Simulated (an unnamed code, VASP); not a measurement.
## Ta2Al (Ta2Al in the C11b ordering) in two plane-wave programs

Aim: how closely do two programs agree when they are given the same cell, functional and k mesh? The cell is generated by rule, not measured, and may not be a known phase. The cell is taken from a series of runs on this material, whose earlier steps may have relaxed, scaled, displaced or heated it; both programs get it as it stands.

Method: plane waves, with VASP 6.6.1 beside it; PBEsol, in the unnamed code.

The structure was built from a prototype and need not be the compound's stable phase.

**1. The starting structure**

It takes space group I4/mmm (No. 139, tetragonal). Conventional cell: a = 3.408 Å, b = 3.408 Å, c = 8.798 Å, α = 90.00°, β = 90.00°, γ = 90.00°. Nearest to Al lie 10 Ta at 2.83 to 2.92 Å. Ta has 5 Ta at 2.81 to 2.96 Å and 5 Al at 2.83 to 2.92 Å nearest. Farther neighbours are not listed.

**2. The unnamed code: relaxation of cell and atoms, PBEsol, pair 1**

The unnamed code runs on its default PAW (the set named soft_2) files.

The relaxed volume is the usual yardstick between codes: in a stiff, nearly cubic crystal its relative difference is about their pressure difference at one cell divided by the bulk modulus.

Input file input.yaml:

```yaml
crystal:
  lattice:
    - [3.4083770833, 0.0, 0.0]
    - [0.0, 3.4083770833, 0.0]
    - [1.7041885416, 1.7041885416, 4.3991514951]
  atoms:
    - { symbol: Al, position: [0.0, 0.0, 0.0] }
    - { symbol: Ta, position: [0.6681881966, 0.6681881966, 0.6636236068] }
    - { symbol: Ta, position: [0.3318118034, 0.3318118034, 0.3363763932] }
kpoints:
  mp_grid: { grid: [8, 8, 8] }
hamiltonian:
  xc: pbesol
scf:
  occupations: { method: methfessel_paxton, width: 0.2 }
output:
  forces: true
  stress: true
  eigenvalues: true
relax:
  adjacent_minimum: "off"
  f_tol: 0.001
  max_steps: 60
  cell: { stress_tol: 0.01 }
```

Started as:

```
> dft run input.yaml --threads 4 --pin off --max-ram 8192MiB --backend cpu --events-out ev --progress --plain --runs-dir out
```

Numbers of over 12 decimals in the logs are rounded to 6 here.

Output:

```text
Engine: dft, aarch64-unknown-linux-gnu
Pseudopotentials: kind: paw
Pseudopotential: Al, paw, valence charge 3, recommended cutoff 420 eV (normal), Al.paw
Pseudopotential: Ta, paw, valence charge 13, recommended cutoff 420 eV (normal), Ta.paw
Functional definition: PBEsol
  exchange = pbesol_x
  correlation = pbesol_c
Crystal: 3 atoms, lattice volume = 51.105 Å³
Basis set: ecut = 420 eV, 1015 PW (Γ), exchange–correlation on 48×48×72 points (8 copies of the dense FFT grid, shifted against one another)
Bands: 19, of which v1, the nominal top of the filled ones, is band 15 counted from 1 (14 counted from 0)
Symmetry: 16 space group operations
Space group: I4/mmm (ITA 139), of the structure as read, at distance tolerance 3.7e-5 Å
k-points: 59 of 512
Non-local potential: Al, projectors of the file, l = 0: 2, l = 1: 2, l = 2: 1
Non-local potential: Ta, projectors of the file, l = 0: 3, l = 1: 2, l = 2: 2, l = 3: 1
PAW form: soft (Blöchl's): semilocal exchange-correlation on the pseudo side does not see the compensation charge
PAW frozen core: Al, regenerated for the run's functional, and the local potential with it (the file was generated under x = pbe(κ = 0.804, μ = 0.219515), c = pbe(β = 0.066725))
PAW frozen core: Ta, regenerated for the run's functional, and the local potential with it (the file was generated under x = pbe(κ = 0.804, μ = 0.219515), c = pbe(β = 0.066725))
PAW one-centre angular grid: Al, 110 points (default); XC on 64 Gauss nodes
PAW one-centre angular grid: Ta, 590 points (default); XC on 64 Gauss nodes
Initial density: superposition of atomic densities (neutral atoms: chi_scale 0, normalization atom), corrected by the library's trained network
Initial wavefunctions: pseudopotential atomic-orbital guess
Functional: x = pbesol(κ = 0.804, μ = 0.123457), c = pbesol(β = 0.046)
SCF iter   1: F=—  HF=-20137.875944 eV  |F-HF|=—  |Δ(HF+E_count)|=         —  Δρ=4.80e-3  dr2=7.36e-3  ethr=1.77e-3  ⟨swp⟩=5.1  Hψ=5190  notcnv=0
preconditioner: auto → Kerker (q_TF=auto, 2.482 Å⁻¹)  [metal: Δε(μ)=0.009 eV  Ē_g=5.210 eV  σ=0.200 eV  W_gap=0.04  n_scr=10 (ndim 8)  ℏωp=18.7 eV  f_vac=0.000  D(μ)=3.04/eV (n_scr^D=32)]
SCF iter   2: F=—  HF=-20137.874869 eV  |F-HF|=—  |Δ(HF+E_count)|=   1.07e-3  S|Δr|=    0.00e0  Δρ=2.85e-3  dr2=2.79e-3  ethr=2.54e-5  ⟨swp⟩=1.0  Hψ=1599  notcnv=0
SCF iter   3: F=—  HF=-20137.874366 eV  |F-HF|=—  |Δ(HF+E_count)|=   5.03e-4  S|Δr|=    0.00e0  Δρ=2.55e-4  dr2=2.16e-5  ethr=9.61e-6  ⟨swp⟩=2.1  Hψ=1368  notcnv=0
SCF iter   4: F=—  HF=-20137.874366 eV  |F-HF|=—  |Δ(HF+E_count)|=   1.88e-7  S|Δr|=    0.00e0  Δρ=5.36e-5  dr2=7.98e-7  ethr=7.44e-8  ⟨swp⟩=2.4  Hψ=1842  notcnv=0
SCF iter   5: F=-20137.874366 eV  HF=-20137.874366 eV  |F-HF|=1.42e-8  |Δ(HF+E_count)|=   4.60e-8  S|Δr|=    0.00e0  Δρ=7.00e-6  dr2=2.67e-8  ethr=3.45e-10  ⟨swp⟩=5.4  Hψ=4805  notcnv=0
SCF 1 converged in 5 iterations: F = -20137.874366 eV  dr2 = 2.67e-8
  greatest PAW one-centre occupation: 1.000 electrons in one spin orbital (limit 2), on the Ta atom at site 2 (counted from 0), in its partial waves of l = 0
relax step   1: F+E_penalty+E_count = -20137.87436606 eV  Δ(F+E_penalty+E_count) = +0.000e0 eV  max|allowed force component| = 1.572e-2 eV/Å  Δτ_max = 0.0000 Å  P = -0.029 GPa  Ω = 51.105 Å³  (5 SCF iters, dr2 threshold 1.00e-7 eV, accepted)
[...]
relax step   2: F+E_penalty+E_count = -20137.87440553 eV  Δ(F+E_penalty+E_count) = -3.946e-5 eV  max|allowed force component| = 1.050e-2 eV/Å  Δτ_max = 0.0025 Å  P = +0.003 GPa  Ω = 51.079 Å³  energy of the carried Pulay correction = +9.596e-6 eV  (5 SCF iters, dr2 threshold 2.88e-8 eV, accepted)
[...]
relax step   3: F+E_penalty+E_count = -20137.87441308 eV  Δ(F+E_penalty+E_count) = -7.554e-6 eV  max|allowed force component| = 1.876e-3 eV/Å  Δτ_max = 0.0010 Å  P = +0.009 GPa  Ω = 51.084 Å³  energy of the carried Pulay correction = +7.648e-6 eV  (5 SCF iters, dr2 threshold 6.89e-9 eV, accepted)
[...]
relax step   4: F+E_penalty+E_count = -20137.87441208 eV  Δ(F+E_penalty+E_count) = +9.990e-7 eV  max|allowed force component| = 4.207e-4 eV/Å  Δτ_max = 0.0001 Å  P = -0.007 GPa  Ω = 51.088 Å³  energy of the carried Pulay correction = +6.276e-6 eV  (3 SCF iters, dr2 threshold 1.62e-9 eV, accepted)
[...]
relax step   5: F+E_penalty+E_count = -20137.87441354 eV  Δ(F+E_penalty+E_count) = -1.454e-6 eV  max|allowed force component| = 2.073e-5 eV/Å  Δτ_max = 0.0000 Å  P = +0.006 GPa  Ω = 51.084 Å³  energy of the carried Pulay correction = +7.619e-6 eV  (3 SCF iters, dr2 threshold 6.36e-10 eV, accepted)
[...]
relax step   6: F+E_penalty+E_count = -20137.87440300 eV  Δ(F+E_penalty+E_count) = +1.053e-5 eV  max|allowed force component| = 3.214e-5 eV/Å  Δτ_max = 0.0000 Å  P = +0.006 GPa  Ω = 51.084 Å³  stress off target by 6.56e-3 GPa  SCF on the basis re-selected at this cell (its energy is not comparable with the rows above)  (4 SCF iters)
basis re-selected at this cell: Δ(F+E_penalty+E_count) = +1.053e-5 eV, ΔP = -0.000 GPa vs the last step (what re-selecting the basis moved, of the pressure what is left beyond the Pulay correction that the steps carried, after the strain that the cell walked since its last selection, with what the two solves' SCF thresholds leave and, on support functions, any second-order correction that the steps lacked; it is no m [...]
SCF converged after 4 iterations
Stability not checked: this state was not tested for a lower state beside it, because cold or Methfessel-Paxton smearing, or corrected tetrahedra, fill the levels in a way that the test cannot read (fill_not_monotonic; see scf.lower_state_search)
Free energy (F): -20137.874403 eV
Harris-Foulkes:  -20137.874403 eV  (|F-HF|=7.28e-12)
Internal energy: -20137.871308 eV  (E = F + TS)
E sigma→0 (E₀):  -20137.873629 eV
Entropy (-TS):   -0.003095 eV (-1.032 meV/atom)
Fermi energy:    15.560816 eV
Step filling:    the computed levels leave a gap of 0.0080 eV = 0.0 smearing widths at the electron count; against every level under it full and every level over it empty, smearing changes F+E_penalty+E_count by -1.432 meV and its σ→0 estimate by -0.658 meV
--- Per-component energies (eV) ---
  E_band       = -258.331804
  E_kinetic    = 757.066868
  E_local      = -1482.963925  (includes V_loc(G=0)·N_el)
  E_nonlocal   = 45.711376
  E_hartree    = 546.941349
  E_xc         = -473.951425
  E_vxc        = -437.503132  (∫ρ·V_xc dr)
  E_paw        = -17000.314162  (= ΣΔE_a)
  E_vpaw       = -234.525981  (= ΣTr[D̂ρ^β])
  E_aug_tail   = 0.000280  (compensation charges beyond the density's cutoff)
  E_ewald      = -2530.808100
  E_core_change = 0.446432  (= ΣΔE_core)
  E_smearing   = -0.003095  (= −TS)
  E_closure    = 0.000000  (closes the sum)
  Σ components = -20137.874403   (vs F -20137.874403, Δ=0.00e0)
--- Forces (eV/Å), atoms counted from 1 ---
  atom   1  Al     0.00000000     0.00000000     0.00000000
  atom   2  Ta    -0.00000000    -0.00000000     0.00003214
  atom   3  Ta     0.00000000     0.00000000    -0.00003214
  max |Σ_I F_I| component: 2.37e-30 eV/Å
--- Stress (GPa, compression-positive) ---
        0.006559       0.000000       0.000000
        0.000000       0.006559       0.000000
        0.000000       0.000000       0.004282
  P = ⅓ Tr σ = 0.0058 GPa (0.058 kbar)
--- Band table (eV; the first three rows and the last of 59) ---
  k-point 0: bands = [... 11 lower, 14.5498, 15.7450, 15.7450, 15.8195, 16.1278, 17.0795, 17.0795, 19.4567]
  k-point 1: bands = [... 11 lower, 14.3345, 15.7035, 15.7035, 16.0615, 16.1664, 17.2282, 17.2282, 19.8671]
  k-point 2: bands = [... 11 lower, 13.8057, 15.6149, 15.6149, 16.2655, 16.6404, 17.6479, 17.6479, 20.2270]
  k-point 58: bands = [... 11 lower, 12.5009, 14.9769, 14.9769, 15.9440, 18.1949, 18.1949, 19.0938, 19.4649]
--- Relaxed structure (5 steps of the walk, 5 accepted, 1 SCFs on fresh bases) ---
  F+E_penalty+E_count = -20137.87440300 eV   max|allowed force component| = 3.214e-5 eV/Å   (the final SCF, on the basis selected at the relaxed cell)
  cell:  # Å, volume = 51.0841 Å³
    - [3.409078, 0, 1.9373542894358854e-11]
    - [0, 3.409078, 1.9373543122952385e-11]
    - [1.704539, 1.704539, 4.395533]
  atoms:
    - { symbol: Al, position: [0, 0, 0] }
    - { symbol: Ta, position: [0.668007, 0.668007, 0.663986] }
    - { symbol: Ta, position: [0.331993, 0.331993, 0.336014] }
```

Elapsed: 5.3 s, on 4 threads of Arm Neoverse V1, shared host; peak memory 0.38 GiB.

In the SCF lines HF is the Harris–Foulkes energy and dr2 the Hartree energy of the density residual, in eV; the loop may stop once dr2 is under the threshold and the program's other checks hold. Hψ counts applications of the Hamiltonian.

**3. VASP: relaxation of cell and atoms, PBEsol, pair 1**

The same cell, functional, mesh and smearing now go to VASP, with its own data sets.

Lines of VASP's logs that name or quote its potential files are left out.

Input file INCAR:

```
SYSTEM = Ta2Al
PREC = Accurate
ENCUT = 500
EDIFF = 1E-07
NELM = 120
ISMEAR = 1
SIGMA = 0.2
LREAL = .FALSE.
ALGO = Normal
GGA = PS
NBANDS = 18
LASPH = .TRUE.
LORBIT = 11
LWAVE = .FALSE.
LCHARG = .FALSE.
ISIF = 3
IBRION = 2
NSW = 80
EDIFFG = -0.005
GGA_COMPAT = .FALSE.
NELMIN = 4
KPAR = 2
```

Input file POSCAR:

```
Ta2Al
1.0
    3.4083770000      0.0000000000      0.0000000000
    0.0000000000      3.4083770000      0.0000000000
    1.7041890000      1.7041890000      4.3991510000
Al Ta
1 2
Direct
    0.0000000000      0.0000000000      0.0000000000
    0.6681880371      0.6681880371      0.6636237310
    0.3318118492      0.3318118492      0.3363764963
```

Input file KPOINTS:

```
Automatic mesh
0
Gamma
8 8 8
0 0 0
```

Potentials, in the order of the species: Al and Ta_pv (PBE family, release 64).

Started as:

```
> mpirun -np 2 vasp_std
```

Output:

```text
[banner, memory and clock lines left out]
running    2 mpi-ranks, on    1 nodes
 distrk:  each k-point on    1 cores,    2 groups
 distr:  one band on    1 cores,    1 groups

 POSCAR found type information on POSCAR AlTa
 POSCAR found :  2 types and       3 ions
|                                                                             |
|               ----> ADVICE to this user running VASP <----                  |
|                                                                             |
|     You enforced a specific xc type in the INCAR file but a different       |
|     [... a line on the potential file left out ...]
|     I HOPE YOU KNOW WHAT YOU ARE DOING!                                     |
|                                                                             |

 LDA part: xc-table for (Slater+PW92), standard interpolation
 POSCAR, INCAR and KPOINTS ok, starting setup
 FFT: planning ... GRIDC
 FFT: planning ... GRID_SOFT
 FFT: planning ... GRID
 WAVECAR not read
 entering main loop
       N       E                     dE             d eps       ncg     rms          rms(c)
DAV:   1     0.176485988437E+03    0.17649E+03   -0.13135E+04  2156   0.126E+03
DAV:   2    -0.252815142546E+02   -0.20177E+03   -0.19885E+03  2516   0.360E+02
DAV:   3    -0.306682680375E+02   -0.53868E+01   -0.52243E+01  2764   0.530E+01
DAV:   4    -0.307429350109E+02   -0.74667E-01   -0.74173E-01  2740   0.581E+00
DAV:   5    -0.307438504327E+02   -0.91542E-03   -0.91487E-03  2768   0.712E-01    0.197E+01
DAV:   6    -0.297425098781E+02    0.10013E+01   -0.20300E+00  2648   0.102E+01    0.917E+00
DAV:   7    -0.295382349854E+02    0.20427E+00   -0.65318E-01  2734   0.609E+00    0.132E+00
DAV:   8    -0.295257477378E+02    0.12487E-01   -0.24643E-02  2490   0.990E-01    0.382E-01
DAV:   9    -0.295247282034E+02    0.10195E-02   -0.27370E-03  2728   0.348E-01    0.155E-01
DAV:  10    -0.295247016916E+02    0.26512E-04   -0.19396E-04  2616   0.975E-02    0.260E-02
DAV:  11    -0.295247010246E+02    0.66706E-06   -0.20789E-05  2590   0.305E-02    0.726E-03
DAV:  12    -0.295246994623E+02    0.15623E-05   -0.99133E-07  2788   0.915E-03    0.177E-03
DAV:  13    -0.295246995166E+02   -0.54281E-07   -0.28938E-08  1476   0.128E-03
   1 F= -.29524700E+02 E0= -.29523619E+02  d E =-.295247E+02
[...]
2 F= -.29524683E+02 E0= -.29523592E+02  d E =0.169362E-04
[...]
3 F= -.29524721E+02 E0= -.29523637E+02  d E =-.219371E-04
 curvature:  -0.22 expect dE=-0.401E-05 dE for cont linesearch -0.235E-07
 trial: gam= 0.14045 g(F)=  0.314E-05 g(S)=  0.150E-04 ort = 0.336E-05 (trialstep = 0.885E+00)
 search vector abs. value=  0.212E-04
 bond charge predicted
       N       E                     dE             d eps       ncg     rms          rms(c)
DAV:   1    -0.295247711471E+02   -0.49697E-04   -0.25246E-03  2132   0.409E-01    0.342E-02
DAV:   2    -0.295247380845E+02    0.33063E-04   -0.15891E-04  2398   0.968E-02    0.145E-02
DAV:   3    -0.295247330123E+02    0.50722E-05   -0.12698E-05  2786   0.239E-02    0.558E-03
DAV:   4    -0.295247324797E+02    0.53262E-06   -0.22120E-06  2480   0.936E-03    0.283E-03
DAV:   5    -0.295247324810E+02   -0.12801E-08   -0.29348E-07  1964   0.365E-03
   4 F= -.29524732E+02 E0= -.29523649E+02  d E =-.110273E-04
 trial-energy change:   -0.000011  1 .order   -0.000011   -0.000017   -0.000005
 step:   1.1577(harm=  1.2356)  dis= 0.00040  next Energy=   -29.524733 (dE=-0.118E-04)
 reached required accuracy - stopping structural energy minimisation
```

From OUTCAR (step 3):

```text
ion  position               nearest neighbor table
   1  0.000  0.000  0.000-   2 2.83   3 2.83   2 2.83   2 2.83   3 2.83   3 2.83   2 2.83   3 2.83
                             3 2.92   2 2.92
   2  0.668  0.668  0.664-   3 2.81   3 2.81   3 2.81   3 2.81   1 2.83   1 2.83   1 2.83   1 2.83
                             1 2.92   3 2.96
   3  0.332  0.332  0.336-   2 2.81   2 2.81   2 2.81   2 2.81   1 2.83   1 2.83   1 2.83   1 2.83
                             1 2.92   2 2.96

  LATTYP: Found a body centered tetragonal cell.
 ALAT       =     3.4083770000
 C/A-ratio  =     2.5813758279

 Subroutine GETGRP returns: Found 16 space group operations
 (whereof 16 operations were pure point group operations)

The static configuration has the point symmetry D_4h.

 Found     59 irreducible k-points:

   k-points           NKPTS =     59   k-points in BZ     NKDIM =     59   number of bands    NBANDS=     18

   dimension x,y,z NGX =    28 NGY =   28 NGZ =   40
   dimension x,y,z NGXF=    56 NGYF=   56 NGZF=   80

   ENCUT  =  500.0 eV  36.75 Ry    6.06 a.u.   6.21  6.21  9.15*2*pi/ulx,y,z

   NELECT =      25.0000    total number of electrons

 k-points in reciprocal lattice and weights: Automatic mesh
   0.00000000  0.00000000  0.00000000       0.002
   0.12500000  0.00000000  0.00000000       0.016
   0.25000000  0.00000000  0.00000000       0.016
   0.37500000  0.00000000  0.00000000       0.016
   0.50000000  0.00000000  0.00000000       0.008
   0.12500000  0.12500000  0.00000000       0.016
   0.25000000  0.12500000  0.00000000       0.031
   0.37500000  0.12500000  0.00000000       0.031
   0.50000000  0.12500000  0.00000000       0.031
[...]
-0.12500000 -0.12500000  0.37500000       0.008
   0.00000000  0.00000000  0.50000000       0.002

 average (electrostatic) potential at core
       1 -72.7655       2 -35.5278       3 -35.5278

 E-fermi :   6.2944

 k-point     1 :       0.0000    0.0000    0.0000
  band No.  band energies     occupation
    ...
      6     -27.1697      2.00000
      7      -2.8966      2.00000
      8       2.6500      2.00000
      9       3.5405      2.00000
     10       5.2767      2.00000
     11       6.4822     -0.03514
     12       6.4822     -0.03514
     13       6.5649     -0.06674
     14       6.8582     -0.00050
     15       7.8133     -0.00000
    ...

 k-point     2 :       0.1250    0.0000    0.0000
  band No.  band energies     occupation
    ...
      8       2.7020      2.00000
      9       3.6707      2.00000
     10       4.6369      2.00000
     11       5.7588      2.00101
     12       5.8501      2.00733
     13       7.3928     -0.00000
     14       7.6962     -0.00000
     15       7.8805     -0.00000
     16       7.8871     -0.00000
     17      10.4180      0.00000
    ...

 k-point     3 :       0.2500    0.0000    0.0000
  band No.  band energies     occupation
    ...
      8       2.5572      2.00000
      9       3.4141      2.00000
     10       4.3373      2.00000
     11       5.2057      2.00000
     12       5.8734      2.01121
     13       6.7049     -0.01344
     14       7.9097     -0.00000
     15       8.4810     -0.00000
     16       8.7920     -0.00000
     17      10.3697      0.00000
    ...

  Total       -0.0000013     -0.0000013     -0.0046275     -0.0000000     -0.0000000     -0.0000000
  in kB       -0.0000400     -0.0000400     -0.1449841     -0.0000000     -0.0000000     -0.0000000
  external PRESSURE =      -0.0483547 kB  Pullay stress =       0.0000000 kB

  energy-cutoff  :      500.00
  volume of cell :       51.14
      direct lattice vectors                 reciprocal lattice vectors
     3.410053050 -0.000000000 -0.000000000     0.293250570 -0.000000000 -0.113698233
    -0.000000000  3.410053050 -0.000000000    -0.000000000  0.293250570 -0.113698233
     1.705027025  1.705027025  4.397606997     0.000000000  0.000000000  0.227396400

 POSITION                                       TOTAL-FORCE (eV/Angst)
 -----------------------------------------------------------------------------------
      3.41005      3.41005     -0.00000        -0.000000      0.000000      0.000000
      3.41005      3.41005      2.91888         0.000000      0.000000      0.004496
      1.70503      1.70503      1.47873        -0.000000     -0.000000     -0.004496
 -----------------------------------------------------------------------------------
    total drift:                                0.000000      0.000000     -0.000334

  FREE ENERGIE OF THE ION-ELECTRON SYSTEM (eV)
  ---------------------------------------------------
  free  energy   TOTEN  =       -29.5247324810 eV

  energy  without entropy=      -29.5214808361  energy(sigma->0) =      -29.52364860

 reached required accuracy - stopping structural energy minimisation

 total charge
# of ion       s       p       d       tot
------------------------------------------
    1        0.407   0.430   0.000   0.837
    2        0.356   6.171   2.407   8.934
    3        0.356   6.171   2.407   8.934
--------------------------------------------------
tot          1.119  12.772   4.815  18.706

[... 3 further parts left out ...]
```

CONTCAR:

```
Ta2Al
   1.00000000000000
     3.4100530502243447   -0.0000000000000000   -0.0000000001360856
    -0.0000000000000000    3.4100530502243447   -0.0000000001360856
     1.7050270251824806    1.7050270251824806    4.3976069969421436
  Al              Ta
     1     2
Direct
     1.0000000000000000    1.0000000000000000    0.0000000000000000
     0.6681283135972931    0.6681283135972931    0.6637431780054346
     0.3318715727027100    0.3318715727027100    0.3362570492945646
```

The run keeps the 16 symmetry operations of its start, so it cannot find a distortion of lower symmetry.

**4. Comparison**

Known differences besides the potentials themselves: the data sets hold 29 valence electrons in the unnamed code (on its default PAW (the set named soft_2) files) and 25 in VASP; the cutoff is 420 eV in the unnamed code and 500 eV in VASP; the unnamed code makes its cores anew for this functional, VASP keeps those of its PBE data sets; the unnamed code adds a Pulay correction to the stress that steers its cell, VASP none. Total energies have different zeros and are not compared.

Both answers:

```
                                         quantity  unnamed  VASP  difference
                                      volume (Å³)   51.08  51.14     -0.10 %
edge a after relaxation, in the typed setting (Å)   3.409  3.410     -0.03 %
edge c after relaxation, in the typed setting (Å)   5.013  5.015     -0.04 %
```

(Continued in part 2 of 2.)

[Lines on the potential files, build, host, timing and source positions are cut from VASP's logs without a mark.]

[Logs are printed without paths, hosts, clocks, repeated set-up lines and the standing remarks that a program may print on its own settings, such as how far it seeks lower states.]

[Hosts, paths, dates, database ids (printed as entryN), source tags and the programs' standing remarks are cut or masked in the printed files.]

[VASP runs that did not converge can be left out without a line of their own.]
